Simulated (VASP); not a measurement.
# SnTe with and without spin-orbit coupling, part 3 of 4

Aim: run bands, DOS and a relaxation of SnTe twice, without and with spin-orbit coupling. All runs use PBE. Left out of this account: 1 further run (fields: a reference on another mesh). The start is a cell from a database of measured crystal structures.

VASP 6.6.1, plane waves and PAW; the level of theory is named at each step.

So far, least gap on mesh and path (eV): step 2 (band structure (PBE)) 0.0585; step 3 (bands along the symmetry lines (PBE + SOC)) 0.185.

## Step 5: Density of states (PBE + SOC)

This step: PBE, spin-orbit coupling; plane waves and PAW (Sn_d, Te) (VASP 6.6.1).

Here the states are counted by energy and projected on the atoms.

File INCAR:

```
SYSTEM = SnTe
PREC = Accurate
ENCUT = 400
EDIFF = 1E-06
NELM = 100
ISMEAR = -5
SIGMA = 0.05
LREAL = .FALSE.
ALGO = Normal
GGA = PE
LNONCOLLINEAR = .TRUE.
MAGMOM = 0 0 0 0 0 0
NBANDS = 32
GGA_COMPAT = .FALSE.
LASPH = .TRUE.
LSORBIT = .TRUE.
LORBIT = 11
LWAVE = .FALSE.
LCHARG = .FALSE.
KPAR = 2
NEDOS = 2001
```

File POSCAR:

```
SnTe
1.0
    0.0000000000      3.1565000000      3.1565000000
    3.1565000000      0.0000000000      3.1565000000
    3.1565000000      3.1565000000      0.0000000000
Sn Te
1 1
Direct
    0.0000000000      0.0000000000      0.0000000000
    0.5000000000      0.5000000000      0.5000000000
```

File KPOINTS:

```
Automatic mesh
0
Gamma
6 6 6
0 0 0
```

The projector-augmented-wave data sets are Sn_d and Te (PBE family, release 64).

Run with:

```console
$ mpirun -np 2 vasp_ncl
```

Output:

```text
[... set-up lines as in an earlier step ...]
 entering main loop
       N       E                     dE             d eps       ncg     rms          rms(c)
DAV:   1     0.158178477552E+03    0.15818E+03   -0.78761E+03  1064   0.124E+03
DAV:   2     0.127691305017E+02   -0.14541E+03   -0.13999E+03  1056   0.374E+02
DAV:   3    -0.686526706880E+01   -0.19634E+02   -0.19358E+02  1248   0.123E+02
DAV:   4    -0.771281304089E+01   -0.84755E+00   -0.84673E+00  1192   0.282E+01
DAV:   5    -0.774620370513E+01   -0.33391E-01   -0.33389E-01  1512   0.549E+00    0.553E+00
DAV:   6    -0.769360531460E+01    0.52598E-01   -0.10252E-01  1320   0.254E+00    0.352E+00
DAV:   7    -0.769393749163E+01   -0.33218E-03   -0.39352E-02  1392   0.102E+00    0.182E+00
DAV:   8    -0.769531114909E+01   -0.13737E-02   -0.20993E-03  1184   0.302E-01    0.439E-01
DAV:   9    -0.769523384573E+01    0.77303E-04   -0.12780E-03  1352   0.318E-01    0.139E-01
DAV:  10    -0.769534592896E+01   -0.11208E-03   -0.19856E-04  1144   0.901E-02    0.336E-02
DAV:  11    -0.769535370890E+01   -0.77799E-05   -0.86246E-06  1336   0.250E-02    0.171E-02
DAV:  12    -0.769535911449E+01   -0.54056E-05   -0.76199E-06   960   0.149E-02    0.130E-02
DAV:  13    -0.769536002761E+01   -0.91312E-06   -0.43659E-07   800   0.811E-03
   1 F= -.76953600E+01 E0= -.76953600E+01  d E =0.000000E+00  mag=     0.0000    -0.0000     0.0000
```

Elapsed: 24 s, on 2 MPI ranks of AMD EPYC 9R14 (Zen 4), shared host; peak memory 0.52 GiB.

Parts of OUTCAR (step 5):

```text
   NELECT =      20.0000    total number of electrons

 E-fermi :   6.7902

 k-point     1 :       0.0000    0.0000    0.0000
  band No.  band energies     occupation
    ...
     16       4.2057      1.00000
     17       5.0180      1.00000
     18       5.0180      1.00000
     19       5.0180      1.00000
     20       5.0180      1.00000
     21       9.6716      0.00000
     22       9.6716      0.00000
     23      10.4910      0.00000
     24      10.4910      0.00000
     25      10.4910      0.00000
    ...

  Total        0.7620941      0.7620941      0.7620941      0.0000000      0.0000000      0.0000000
  in kB       19.4120671     19.4120671     19.4120671      0.0000000      0.0000000      0.0000000
  external PRESSURE =      19.4120671 kB  Pullay stress =       0.0000000 kB

  FREE ENERGIE OF THE ION-ELECTRON SYSTEM (eV)
  ---------------------------------------------------
  free  energy   TOTEN  =        -7.6953600276 eV

  energy  without entropy=       -7.6953600276  energy(sigma->0) =       -7.69536003

 Spin-Orbit-Coupling matrix elements
 Ion:    1  E_soc:     -0.0990832
 Ion:    2  E_soc:     -0.2018603

 magnetization (x)
# of ion       s       p       d       tot
------------------------------------------
    1       -0.000   0.000  -0.000  -0.000
    2        0.000   0.000   0.000   0.000
--------------------------------------------------
tot         -0.000   0.000  -0.000  -0.000

 magnetization (y)
# of ion       s       p       d       tot
------------------------------------------
    1       -0.000   0.000   0.000  -0.000
    2        0.000   0.000   0.000   0.000
--------------------------------------------------
tot         -0.000   0.000   0.000  -0.000

 magnetization (z)
# of ion       s       p       d       tot
------------------------------------------
    1        0.000   0.000  -0.000  -0.000
    2        0.000  -0.000   0.000  -0.000
--------------------------------------------------
tot          0.000  -0.000  -0.000  -0.000

[... 9 parts as in an earlier step ...]

[... 9 further parts left out ...]
```

This step gave:

* electronic steps: 13
* bands: 32
* free energy (TOTEN): -7.695 eV
* Fermi energy: 6.790 eV
* pressure: 1.941 GPa
* gap on the k-mesh: 0.2369 eV
* least direct gap on the k-mesh: 0.2369 eV

On-site spin-orbit energy by atom:

```tsv
atom	on-site spin-orbit energy (eV)
Sn1	-0.099
Te2	-0.202
```

The density of states has structure finer than the step of the table below, so its rows give means over 0.5 eV, whole bins alone (the curve runs from -12.0 to 3.88 eV). Peaks (eV: height): total -11.11: 3.61, -7.54: 2.28, -3.39: 2.20, 3.59: 2.89; Te p -3.39: 0.646, -2.96: 0.689, -1.79: 0.611, 3.59: 0.559; Sn p -3.39: 0.292, 1.26: 0.746, 3.59: 0.64; Sn s -7.54: 1.15, -1.14: 0.224; Te s -11.11: 2.36.

States under -12.0 eV and over 3.9 eV are left out. The density of states by energy, zero at the valence-band top; means over each step; values in states/eV/cell:

```tsv
energy (eV)	total	Te p	Sn p	Sn s	Te s	Te d
-11.5	1.87	0.00309	0.0300	0.0592	1.13	7.4e-5
-11.0	1.26	8.9e-4	0.0153	0.0184	0.815	8.6e-5
-10.5	0	0	0	0	0	0
-10.0	0	0	0	0	0	0
-9.5	0	0	0	0	0	0
-9.0	0	0	0	0	0	0
-8.5	2.8e-5	2.0e-6	0	1.2e-5	0	0
-8.0	0.350	0.0295	0.00138	0.168	0.00926	3.8e-4
-7.5	1.76	0.129	0.00865	0.879	0.0640	0.00429
-7.0	1.23	0.0818	0.00808	0.610	0.0919	0.00355
-6.5	0.392	0.0265	0.00320	0.182	0.0525	6.7e-4
-6.0	0.182	0.0129	0.00184	0.0811	0.0320	9.5e-5
-5.5	0.0824	0.00630	0.00220	0.0338	0.0157	3.6e-6
-5.0	0.397	0.0933	0.0550	0.0141	0.00422	6.2e-4
-4.5	0.736	0.191	0.102	0.0108	0.00336	0.00141
-4.0	1.13	0.309	0.155	0.0204	0.00561	0.00284
-3.5	1.77	0.520	0.235	0.0342	0.00936	0.00487
-3.0	1.80	0.586	0.214	0.0387	0.0106	0.00502
-2.5	1.51	0.509	0.163	0.0456	0.00928	0.00489
-2.0	1.51	0.532	0.145	0.0613	0.00828	0.00561
-1.5	1.35	0.406	0.138	0.144	0.0153	0.00969
-1.0	1.40	0.384	0.149	0.191	0.0291	0.0117
-0.5	0.392	0.0955	0.0478	0.0550	0.0131	0.00353
0.0	0.00619	9.8e-4	0.00111	7.1e-4	2.9e-4	6.2e-5
0.5	0.106	0.0148	0.0293	0.00757	0.00255	0.00245
1.0	1.47	0.148	0.498	0.0352	0.0508	0.0395
1.5	1.92	0.199	0.632	0.0312	0.0637	0.0554
2.0	1.36	0.167	0.395	0.0235	0.0349	0.0443
2.5	1.37	0.186	0.347	0.0268	0.0251	0.0492
3.0	1.38	0.231	0.354	0.0334	0.0195	0.0456
3.5	2.22	0.424	0.506	0.0455	0.0216	0.0818
```

The gap on this mesh is 0.24 eV, over the 0.18 eV of the band run, since this mesh misses a band edge. In the top eV of the valence band the largest shares in the PAW spheres are Te p 26 %, Sn s 14 % and Sn p 11 %; in the lowest eV of the conduction band, Sn p 33 % and Te p 10 %. The rest lies in smaller channels or between the spheres.

## Step 6: Relaxing cell and atoms (PBE)

This step: PBE; plane waves and PAW (Sn_d, Te) (VASP 6.6.1).

Last, the cell itself: ISIF = 3 frees volume, shape and positions, first without the coupling.

File INCAR:

```
SYSTEM = SnTe
PREC = Accurate
ENCUT = 400
EDIFF = 1E-06
NELM = 100
ISMEAR = -1
SIGMA = 0.05
LREAL = .FALSE.
ALGO = Normal
GGA = PE
NBANDS = 16
LORBIT = 11
LWAVE = .FALSE.
LCHARG = .FALSE.
KPAR = 2
IBRION = 2
NSW = 60
ISIF = 3
EDIFFG = -0.01
```

POSCAR is that of step 5.

KPOINTS is that of step 5.

Run with:

```console
$ mpirun -np 2 vasp_std
```

Output:

```text
[... set-up lines as in an earlier step ...]
 entering main loop
       N       E                     dE             d eps       ncg     rms          rms(c)
DAV:   1     0.109290483629E+03    0.10929E+03   -0.82508E+03   512   0.117E+03
DAV:   2     0.115005366409E+01   -0.10814E+03   -0.10609E+03   576   0.310E+02
DAV:   3    -0.736768392200E+01   -0.85177E+01   -0.85018E+01   640   0.804E+01
DAV:   4    -0.759089015598E+01   -0.22321E+00   -0.22316E+00   648   0.144E+01
DAV:   5    -0.760032939904E+01   -0.94392E-02   -0.94391E-02   680   0.269E+00    0.493E+00
DAV:   6    -0.754678584049E+01    0.53544E-01   -0.12742E-01   696   0.244E+00    0.314E+00
DAV:   7    -0.754788274002E+01   -0.10969E-02   -0.54591E-02   616   0.123E+00    0.783E-01
DAV:   8    -0.754787018198E+01    0.12558E-04   -0.78953E-03   664   0.730E-01    0.190E-01
DAV:   9    -0.754801756994E+01   -0.14739E-03   -0.63550E-04   680   0.251E-01    0.370E-02
DAV:  10    -0.754800013665E+01    0.17433E-04   -0.10724E-04   680   0.953E-02    0.163E-02
DAV:  11    -0.754800444665E+01   -0.43100E-05   -0.47674E-05   616   0.577E-02    0.291E-02
DAV:  12    -0.754800404952E+01    0.39713E-06   -0.35835E-06   656   0.147E-02
   1 F= -.75480040E+01 E0= -.75468333E+01  d E =-.754800E+01
 curvature:   0.00 expect dE= 0.000E+00 dE for cont linesearch  0.000E+00
 trial: gam= 0.00000 g(F)=  0.629E-60 g(S)=  0.421E-01 ort = 0.000E+00 (trialstep = 0.100E+01)
 search vector abs. value=  0.421E-01
 bond charge predicted
       N       E                     dE             d eps       ncg     rms          rms(c)
DAV:   1    -0.804871266130E+01   -0.50071E+00   -0.11142E+01   624   0.516E+01    0.400E+00
DAV:   2    -0.766575771487E+01    0.38295E+00   -0.61370E-01   648   0.115E+01    0.170E+00
DAV:   3    -0.756825628164E+01    0.97501E-01   -0.28621E-01   656   0.728E+00    0.336E-01
DAV:   4    -0.756569421328E+01    0.25621E-02   -0.75385E-03   584   0.765E-01    0.337E-01
DAV:   5    -0.756417255737E+01    0.15217E-02   -0.12879E-03   696   0.255E-01    0.714E-02
DAV:   6    -0.756413949538E+01    0.33062E-04   -0.16330E-04   672   0.193E-01    0.209E-02
DAV:   7    -0.756413923250E+01    0.26288E-06   -0.57328E-06   584   0.206E-02
   2 F= -.75641392E+01 E0= -.75629728E+01  d E =-.161352E-01
 trial-energy change:   -0.016135  1 .order   -0.016483   -0.042091    0.009125
 step:   0.8157(harm=  0.8218)  dis= 0.00000  next Energy=    -7.564982 (dE=-0.170E-01)
 bond charge predicted
       N       E                     dE             d eps       ncg     rms          rms(c)
DAV:   1    -0.758159226639E+01   -0.17453E-01   -0.35320E-01   632   0.847E+00    0.748E-01
DAV:   2    -0.756833462865E+01    0.13258E-01   -0.21666E-02   640   0.219E+00    0.312E-01
DAV:   3    -0.756514394304E+01    0.31907E-02   -0.90901E-03   648   0.132E+00    0.654E-02
DAV:   4    -0.756506249784E+01    0.81445E-04   -0.24219E-04   584   0.135E-01    0.596E-02
DAV:   5    -0.756502533491E+01    0.37163E-04   -0.36436E-05   712   0.417E-02    0.141E-02
DAV:   6    -0.756502510007E+01    0.23483E-06   -0.46948E-06   592   0.324E-02
   3 F= -.75650251E+01 E0= -.75637867E+01  d E =-.170211E-01
 curvature:  -0.41 expect dE=-0.292E-05 dE for cont linesearch -0.292E-05
 trial: gam= 0.00000 g(F)=  0.177E-62 g(S)=  0.713E-05 ort =-0.548E-03 (trialstep = 0.963E+00)
 search vector abs. value=  0.713E-05
 reached required accuracy - stopping structural energy minimisation
```

It took 11 s on 2 MPI ranks; peak memory 0.29 GiB; 19 s of CPU time.

Parts of OUTCAR (step 6):

```text
   k-points           NKPTS =     16   k-points in BZ     NKDIM =     16   number of bands    NBANDS=     16

   NELECT =      20.0000    total number of electrons

 E-fermi :   6.3615

 k-point     1 :       0.0000    0.0000    0.0000
  band No.  band energies     occupation
    ...
      6      -6.0993      2.00000
      7       1.4728      2.00000
      8       4.3342      2.00000
      9       4.3342      2.00000
     10       4.3342      2.00000
     11       9.5840      0.00000
     12       9.5840      0.00000
     13       9.5840      0.00000
     14      11.1835      0.00000
     15      11.1835      0.00000
    ...

  Total       -0.0099229     -0.0099229     -0.0099229      0.0000000      0.0000000      0.0000000
  in kB       -0.2417117     -0.2417117     -0.2417117      0.0000000      0.0000000      0.0000000
  external PRESSURE =      -0.2417117 kB  Pullay stress =       0.0000000 kB

 POSITION                                       TOTAL-FORCE (eV/Angst)
 -----------------------------------------------------------------------------------
      0.00000      0.00000      0.00000        -0.000000      0.000000      0.000000
      3.20387      3.20387      3.20387         0.000000      0.000000     -0.000000
 -----------------------------------------------------------------------------------
    total drift:                               -0.000000      0.000000      0.000000

  FREE ENERGIE OF THE ION-ELECTRON SYSTEM (eV)
  ---------------------------------------------------
  free  energy   TOTEN  =        -7.5650251001 eV

  energy  without entropy=       -7.5625482488  energy(sigma->0) =       -7.56378667

 reached required accuracy - stopping structural energy minimisation

[... 6 parts as in an earlier step ...]

[... 10 further parts left out ...]
```

The gap is under twice the smearing width, so the edge states are partly filled and the run can't tell a small gap from a semimetal. The run keeps the 48 symmetry operations of its start, so it cannot find a distortion of lower symmetry.

Relaxation path:

```tsv
step	energy less that of the first step (eV)	largest force (eV/Å)	pressure (GPa)	volume (Å³)
1	0.0000	0.0000	1.94	62.90
2	-0.0161	0.0000	-0.40	66.44
3	-0.0170	0.0000	-0.02	65.77
```

```tsv
conventional cell, symmetrised	before	after	change
a (Å)	6.313	6.408	+1.5 %
b (Å)	6.313	6.408	+1.5 %
c (Å)	6.313	6.408	+1.5 %
volume (Å³/atom)	31.45	32.89	+4.6 %
```

Final coordinates:

```xyz
2
Lattice="0.0000 3.2039 3.2039 3.2039 0.0000 3.2039 3.2039 3.2039 0.0000" Properties=species:S:1:pos:R:3 pbc="T T T"
Sn    0.0000    0.0000    0.0000
Te    3.2039    3.2039    3.2039
```

This step gave:

- bands: 16
- free energy (TOTEN): -7.565 eV
- energy at zero smearing: -7.564 eV
- Fermi energy: 6.362 eV
- pressure: -0.02417 GPa
- SCF cycles over all ionic steps: 25
- gap on the k-mesh: 0.04760 eV
- least direct gap on the k-mesh: 0.04760 eV

It ends with forces that vanish by symmetry and a pressure of -0.02 GPa.

[end of part 3 of 4]

[Lines on the potential files, build, host, timing and source positions are cut from VASP's logs without a mark.]

[Logs are printed without paths, hosts, clocks, repeated set-up lines and the standing remarks that a program may print on its own settings, such as how far it seeks lower states.]

[Hosts, paths, dates, database ids (printed as entryN), source tags and the programs' standing remarks are cut or masked in the printed files.]

[A measured line is paired with the nearest computed mode of its activity, which favours agreement.]

[In band tables of VASP the shares of atoms and orbitals are scaled to a sum of 1 inside the atoms' spheres.]
